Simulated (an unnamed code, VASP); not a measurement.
## Two plane-wave programs on TeAu

```xyz
4
Lattice="0.0000 3.1828 3.1828 3.1828 0.0000 3.1828 3.1828 3.1828 0.0000" Properties=species:S:1:pos:R:3 pbc="T T T"
Te    4.7741    4.7741    4.7741
Te    3.1828    3.1828    3.1828
Au    1.5914    1.5914    1.5914
Au    0.0000    0.0000    0.0000
```

Alike in both runs: task relaxation of cell and atoms; functional PBE; k mesh 6 × 6 × 6; occupations gaussian, width 0.1 eV; no spin polarisation.

|  | VASP | unnamed code |
| --- | --- | --- |
| version | VASP 6.6.1 | unnamed code |
| potentials or method | VASP PAW PBE potentials, release 64 (Te, Au) | scalar-relativistic, plane waves, PAW |
| plane-wave cutoff (eV) | 600 | 420 |
| valence electrons in the cell | 34 | 70 |

```csv
,VASP,unnamed code,unnamed code less VASP
"gap on the k mesh at the Fermi level, each at its own relaxed structure (eV)",none,none,-
relaxed volume (Å³/atom),23.34,23.32,-0.016
relaxed cell length with the largest relative difference (Å),5.092,5.091,-0.0011
energy change over the relaxation (meV/atom),-1122,-1131,-9.5
```

A gap of «none» marks a metal or a gap that the smearing closes. The two sets of potentials don't hold the same shells in valence.

Caveats: the volume moved by over 15 % (VASP). The runs have no spin-orbit coupling, so splittings on Au, Te are missing.

Cost of the runs:

|  | VASP | unnamed code |
| --- | --- | --- |
| wall time | not given | 21 s |
| run on | 1 core | 1 thread |
| processor | Intel Xeon Platinum 8559C (Emerald Rapids) | Arm Neoverse V2 |
| launch command | `mpirun -np 1 vasp_std > vasp.out` | `dft run input.yaml --threads 1 --pin off --max-ram 2048MiB --backend cpu --events-out ev --progress --plain --runs-dir out` |

Each time is that of a single run on a shared host, so it is rough. The unnamed code's time covers its whole relaxation, of 8 steps. The unnamed code was a development build.
